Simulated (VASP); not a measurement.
Method: PBE GGA, VASP's PBE PAW potentials (set 64) (plane waves; VASP 6.6.1).

A VASP calculation is set up with these files.

**KPOINTS**
```
Automatic mesh
0
Gamma
6 6 1
0 0 0
```

**POSCAR**
```
C, (111) planes slid
1
    2.5222500000     0.0000000000     0.0000000000
   -1.2611250000     2.1843320000     0.0000000000
    1.2611250000     0.7281110000    12.3564500000
C
12
Direct
  0.9997804400   0.9998907200   0.0003288400
  0.9156658027   0.9578329014   0.1265012959
  0.5544805802   0.2772397901   0.1682796297
  0.4715922468   0.2357961234   0.2926126298
  0.1106122095   0.5553061048   0.3340806857
  0.0276444430   0.5138227215   0.4585328355
  0.6666665570   0.8333332785   0.5000001645
  0.5836987905   0.7918488952   0.6244523143
  0.2227197532   0.1113598766   0.6659213702
  0.1398304198   0.0699152099   0.7902543703
  0.7786451973   0.3893230986   0.8320317041
  0.6945305600   0.3472652800   0.9582041600
```

### INCAR
```
SYSTEM = C, (111) planes slid
PREC = Normal; ENCUT = 450; LREAL = Auto
LASPH = .True.; SYMPREC = 1E-4
EDIFF = 1E-6; NELM = 100; NELMIN = 4
ALGO = Normal
ISMEAR = 0; SIGMA = 0.05
GGA = PE
LWAVE = .False.; LCHARG = .False.; LORBIT = 11
LVHAR = .True.
```

POTCAR, in this order: C (PBE.64 set). Program: vasp_std. Read from the step before: WAVECAR.

What VASP printed:

### OUTCAR
```
 ion  position               nearest neighbor table
   1  1.000  1.000  0.000-  12 1.55  12 1.55  12 1.55   2 1.56
   2  0.916  0.958  0.127-   3 1.55   3 1.55   3 1.55   1 1.56
   3  0.554  0.277  0.168-   4 1.54   2 1.55   2 1.55   2 1.55
   4  0.472  0.236  0.293-   3 1.54   5 1.54   5 1.54   5 1.54
   5  0.111  0.555  0.334-   6 1.54   4 1.54   4 1.54   4 1.54
   6  0.028  0.514  0.459-   5 1.54   7 1.54   7 1.54   7 1.54
   7  0.667  0.833  0.500-   8 1.54   6 1.54   6 1.54   6 1.54
   8  0.584  0.792  0.624-   7 1.54   9 1.54   9 1.54   9 1.54
   9  0.223  0.111  0.666-  10 1.54   8 1.54   8 1.54   8 1.54
  10  0.140  0.070  0.790-   9 1.54  11 1.55  11 1.55  11 1.55
  11  0.779  0.389  0.832-  10 1.55  10 1.55  10 1.55  12 1.56
  12  0.695  0.347  0.958-   1 1.55   1 1.55   1 1.55  11 1.56
  LATTYP: Found a trigonal (rhomboedric) cell.
 ALAT       =    12.4419628072
 COS(alpha) =     0.9794520515
 Subroutine PRICEL returns:
 Original cell was already a primitive cell.
 Subroutine GETGRP returns: Found 12 space group operations
The static configuration has the point symmetry C_3v.
 The point group associated with its full space group is D_3d.
The dynamic configuration has the point symmetry C_3v.
 Subroutine INISYM returns: Found 12 space group operations
 Subroutine IBZKPT returns following result:
 Found     13 irreducible k-points:

 Following reciprocal coordinates:
            Coordinates               Weight
  0.000000  0.000000  0.000000      1.000000
  0.166667 -0.000000  0.000000      2.000000
  0.333333 -0.000000 -0.000000      2.000000
  0.500000 -0.000000 -0.000000      1.000000
  0.000000  0.166667 -0.000000      4.000000
  0.166667  0.166667 -0.000000      4.000000
  0.333333  0.166667  0.000000      4.000000
  0.000000  0.333333 -0.000000      4.000000
  0.166667  0.333333 -0.000000      4.000000
  0.333333  0.333333 -0.000000      2.000000
 -0.166667  0.333333 -0.000000      2.000000
  0.000000  0.500000  0.000000      2.000000
...
```

OSZICAR:
```
       N       E                     dE             d eps       ncg     rms          rms(c)
DAV:   1    -0.109012408113E+03   -0.10901E+03   -0.22817E-05  1078   0.640E-02    0.441E-03
DAV:   2    -0.109012406049E+03    0.20641E-05   -0.36830E-06   926   0.250E-02    0.170E-03
DAV:   3    -0.109012405285E+03    0.76486E-06   -0.29621E-06   893   0.257E-02    0.114E-03
DAV:   4    -0.109012405355E+03   -0.70962E-07   -0.95604E-07   653   0.600E-03
   1 F= -.10901241E+03 E0= -.10901241E+03  d E =-.826869E-15
```

### OUTCAR
```
------------------------ aborting loop because EDIFF is reached ----------------------------------------
  FORCE on cell =-STRESS in cart. coord.  units (eV):
  Direction    XX          YY          ZZ          XY          YZ          ZX
  --------------------------------------------------------------------------------------
  Total       -0.1525376     -0.1525375      2.8475814      0.0000000      0.0000001      0.0000000
  in kB       -3.5899384     -3.5899365     67.0171926      0.0000000      0.0000018      0.0000000
  external PRESSURE =      19.9457726 kB  Pullay stress =       0.0000000 kB
  volume of cell :       68.08
      direct lattice vectors                 reciprocal lattice vectors
     2.522250000  0.000000000  0.000000000     0.396471404  0.228902932 -0.053952935
    -1.261125000  2.184332000  0.000000000     0.000000000  0.457805865 -0.026976477
     1.261125000  0.728111000 12.356450000     0.000000000  0.000000000  0.080929393
 POSITION                                       TOTAL-FORCE (eV/Angst)
 -----------------------------------------------------------------------------------
      1.26112      2.18433      0.00406         0.000000     -0.000000     -0.008570
      1.26112      2.18433      1.56311         0.000000     -0.000000     -0.004791
      1.26113      0.72811      2.07934         0.000000      0.000000      0.003939
      1.26113      0.72811      3.61565         0.000000      0.000000      0.001555
     -0.00000      1.45622      4.12805         0.000000     -0.000000     -0.004283
     -0.00000      1.45622      5.66584         0.000000      0.000000      0.013543
      1.26112      2.18433      6.17823        -0.000000     -0.000000     -0.013543
      1.26113      2.18433      7.71601        -0.000000      0.000000      0.004283
      1.26113      0.72811      8.22842         0.000000     -0.000000     -0.001555
      1.26112      0.72811      9.76474        -0.000000     -0.000000     -0.003939
      2.52225      1.45622     10.28096        -0.000000      0.000000      0.004791
      2.52225      1.45622     11.84000         0.000000      0.000000      0.008570
 -----------------------------------------------------------------------------------
    total drift:                               -0.000549     -0.000151     -0.006078
  FREE ENERGIE OF THE ION-ELECTRON SYSTEM (eV)
  ---------------------------------------------------
  free  energy   TOTEN  =      -109.0124053555 eV

  energy  without entropy=     -109.0124053555  energy(sigma->0) =     -109.01240536

 total charge

# of ion       s       p       d       tot
------------------------------------------
    1        0.830   1.738   0.000   2.569
    2        0.831   1.741   0.000   2.572
    3        0.832   1.750   0.000   2.582
    4        0.831   1.754   0.000   2.585
    5        0.831   1.754   0.000   2.585
    6        0.831   1.754   0.000   2.585
    7        0.831   1.754   0.000   2.585
    8        0.831   1.754   0.000   2.585
    9        0.831   1.754   0.000   2.585
   10        0.832   1.750   0.000   2.582
   11        0.831   1.741   0.000   2.572
   12        0.830   1.738   0.000   2.569
--------------------------------------------------
tot          9.974  20.982   0.000  30.956
```
(Selected blocks of OUTCAR.)

At this cut-off the stress carries a Pulay error, which pulls relaxed volumes low.

The cell is a supercell, built from C (diamond).
